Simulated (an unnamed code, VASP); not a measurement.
# CuF in two plane-wave programs, part 2 of 2

Aim: how closely do two programs agree when they are given the same cell, functional and k mesh? The cell is generated by rule, not measured, and may not be a known phase. The cell is taken from a series of runs on this material, whose earlier steps may have relaxed or scaled it; both programs get it as it stands.

VASP 6.6.1 and the unnamed code.

So far. Step 3 (unnamed code: single point, r2SCAN): The run ends at a pressure of 0.06 GPa, with forces up to 0.050 eV/Å.

The structure was built from a prototype and need not be the compound's stable phase.

**4. Comparison**

Known differences besides the PAW data sets themselves: VASP keeps PBE cores, the unnamed code makes them for the functional; the data sets differ in valence electrons: 52 a cell in the unnamed code, 36 in VASP; the data sets hold 52 valence electrons in the unnamed code (default PAW (the set named soft_2) files) and 36 in VASP; the cutoff is 500 eV in the unnamed code and 660 eV in VASP. Total energies have different zeros and are not compared.

Compared:

```
      quantity  unnamed  VASP  difference
pressure (GPa)    0.06  -0.11       +0.17
```

At this near-relaxed geometry the largest component of a force difference is 5 meV/Å.

**5. VASP: single point, r2SCAN**

With cell and atoms fixed, the geometry can't cause a difference; cores, projectors, grids and the points listed under the comparison can.

File INCAR:

```
SYSTEM = CuF
PREC = Accurate
ENCUT = 660
EDIFF = 1E-06
NELM = 120
ISMEAR = 1
SIGMA = 0.15
LREAL = .FALSE.
ALGO = Normal
METAGGA = R2SCAN
LASPH = .TRUE.
NBANDS = 24
LORBIT = 11
LWAVE = .FALSE.
LCHARG = .FALSE.
ISIF = 2
GGA_COMPAT = .FALSE.
LMIXTAU = .TRUE.
KPAR = 2
```

File POSCAR:

```
CuF
1.0
    2.7384665451      0.0000000000      0.0000000000
    0.0000000000      2.7384665451      0.0000000000
    0.0000000000      0.0000000000      5.4769330902
Cu F
2 2
Direct
    0.0000000000      0.0000000000      0.0000000000
    0.0000000000      0.0000000000      0.5000000000
    0.5000000000      0.4707865703      0.2500000000
    0.5000000000      0.5292134297      0.7500000000
```

File KPOINTS:

```
Automatic mesh
0
Gamma
14 14 8
0 0 0
```

The projector-augmented-wave data sets are Cu and F (PBE family, release 64).

Command:

```console
> mpirun -np 2 vasp_std
```

Numbers of over 12 decimals in the logs are rounded to 6 here.

What it wrote:

```text
[banner, memory and clock lines left out]
running    2 mpi-ranks, on    1 nodes
[...]
[... a notice as in an earlier step ...]

 LDA part: xc-table for (None), standard interpolation
 POSCAR, INCAR and KPOINTS ok, starting setup
[...]
entering main loop
       N       E                     dE             d eps       ncg     rms          rms(c)
DAV:   1     0.349234791834E+03    0.34923E+03   -0.21629E+04 16480   0.293E+03
DAV:   2     0.506426223253E+01   -0.34417E+03   -0.32508E+03 15744   0.493E+02
DAV:   3    -0.400160123431E+02   -0.45080E+02   -0.43478E+02 19672   0.196E+02
DAV:   4    -0.412168181121E+02   -0.12008E+01   -0.11979E+01 18296   0.334E+01
[...]
DAV:  17    -0.315086610201E+02    0.49342E-05   -0.35019E-05 23528   0.944E-02    0.746E-03
DAV:  18    -0.315086589818E+02    0.20383E-05   -0.51190E-06 17160   0.325E-02    0.320E-03
DAV:  19    -0.315086592411E+02   -0.25933E-06   -0.10462E-06 10552   0.121E-02
   1 F= -.31508659E+02 E0= -.31514237E+02  d E =0.167343E-01
```

From OUTCAR (step 5):

```text
  Total       -0.0004327      0.0278896      0.0086115      0.0000000      0.0000000      0.0000000
  in kB       -0.0168797      1.0879309      0.3359208      0.0000000      0.0000000      0.0000000
  external PRESSURE =       0.4689907 kB  Pullay stress =       0.0000000 kB

 POSITION                                       TOTAL-FORCE (eV/Angst)
 -----------------------------------------------------------------------------------
      0.00000      0.00000      0.00000         0.000000      0.000000      0.000000
      0.00000      0.00000      2.73847         0.000000      0.000000      0.000000
      1.36923      1.28923      1.36923         0.000000     -0.091137      0.000000
      1.36923      1.44923      4.10770         0.000000      0.091137      0.000000
 -----------------------------------------------------------------------------------
    total drift:                                0.000000      0.000000     -0.000000

  FREE ENERGIE OF THE ION-ELECTRON SYSTEM (eV)
  ---------------------------------------------------
  free  energy   TOTEN  =       -31.5086592411 eV

  energy  without entropy=      -31.5253935826  energy(sigma->0) =      -31.51423735

[... 2 parts as in an earlier step ...]

[... 1 further part left out ...]
[key lines of the parts left out:]
E-fermi :   4.8770
```

The run ends at a pressure of 0.05 GPa, with forces up to 0.091 eV/Å.

**6. The unnamed code: single point, r2SCAN**

The same cell, functional, mesh and smearing now go to the unnamed code, which takes its cutoff from its data sets.

The cell is taken from a series of runs on this material, whose earlier steps may have relaxed or scaled it; both programs get it as it stands.

File input.yaml:

```yaml
crystal:
  lattice:
    - [2.7384665451, 0.0, 0.0]
    - [0.0, 2.7384665451, 0.0]
    - [0.0, 0.0, 5.4769330902]
  atoms:
    - { symbol: Cu, position: [0.0, 0.0, 0.0] }
    - { symbol: Cu, position: [0.0, 0.0, 0.5] }
    - { symbol: F, position: [0.5, 0.4707865703, 0.25] }
    - { symbol: F, position: [0.5, 0.5292134297, 0.75] }
kpoints:
  mp_grid: { grid: [14, 14, 8] }
hamiltonian:
  xc: r2scan
scf:
  occupations: { method: methfessel_paxton, width: 0.15 }
output:
  forces: true
  stress: true
  eigenvalues: true
```

Command:

```console
> dft run input.yaml --threads 4 --pin off --max-ram 7168MiB --backend cpu --events-out ev --progress --plain --runs-dir out
```

What it wrote:

```text
[...]
Crystal: 4 atoms, lattice volume = 41.073 Å³
Basis set: ecut = 500 eV, 983 PW (Γ), exchange–correlation on 80×80×160 points (64 copies of the dense FFT grid, shifted against one another)
Bands: 32, of which v1, the nominal top of the filled ones, is band 26 counted from 1 (25 counted from 0)
Symmetry: 8 space group operations
[...]
k-points: 320 of 1568
[...]
k-point 0: bands = [... 22 lower, 10.9244, 10.9545, 10.9762, 11.1086, 11.1328, 16.0770, 16.6394, 27.3442, ... 2 higher]
  k-point 1: bands = [... 22 lower, 10.9296, 10.9440, 10.9754, 11.1056, 11.1244, 15.1218, 17.6992, 26.5019, ... 2 higher]
  k-point 2: bands = [... 22 lower, 10.9408, 10.9441, 10.9773, 11.1011, 11.1126, 14.0431, 19.0847, 25.0982, ... 2 higher]
  k-point 319: bands = [... 22 lower, 10.9338, 10.9338, 11.3314, 11.3314, 17.3353, 17.3353, 19.7699, 19.7699, ... 2 higher]
[key lines of the parts left out:]
SCF converged after 8 iterations
Free energy (F): -14879.771063 eV
Fermi energy:    11.316293 eV
P = ⅓ Tr σ = 0.1952 GPa (1.952 kbar)
```

Elapsed: 11 s, on 4 threads of Arm Neoverse V1, shared host.

The run ends at a pressure of 0.20 GPa, with forces up to 0.095 eV/Å.

**7. Comparison**

Both answers:

```
      quantity  unnamed  VASP  difference
pressure (GPa)    0.20  0.05       +0.15
```

Forces (eV/Å; atoms numbered as in POSCAR):

```
atom       unnamed x, y, z          VASP x, y, z
 Cu1   0.000, 0.000, 0.000   0.000, 0.000, 0.000
 Cu2   0.000, 0.000, 0.000   0.000, 0.000, 0.000
  F3  0.000, -0.095, 0.000  0.000, -0.091, 0.000
  F4   0.000, 0.095, 0.000   0.000, 0.091, 0.000
```

The forces differ by 1.7 meV/Å r.m.s., which is 4.6 % of the r.m.s. force of 0.04 eV/Å (both taken over all components).

**8. Summary of results**

| Property | Result |
| --- | --- |
| difference in pressure (single point, r2SCAN) | 0.17 GPa |
| r.m.s. force difference (single point, r2SCAN) | 1.7 meV/Å |

What this shows: The difference in pressure is 0.17 GPa (single point, r2SCAN), within the 1 GPa picked in this series as the mark of a large difference. Differences of this kind measure data sets and numerical settings, not the functional's error against experiment.

[Lines on the potential files, build, host, timing and source positions are cut from VASP's logs without a mark.]

[Logs are printed without paths, hosts, clocks, repeated set-up lines and the standing remarks that a program may print on its own settings, such as how far it seeks lower states.]

[Hosts, paths, dates, database ids (printed as entryN), source tags and the programs' standing remarks are cut or masked in the printed files.]
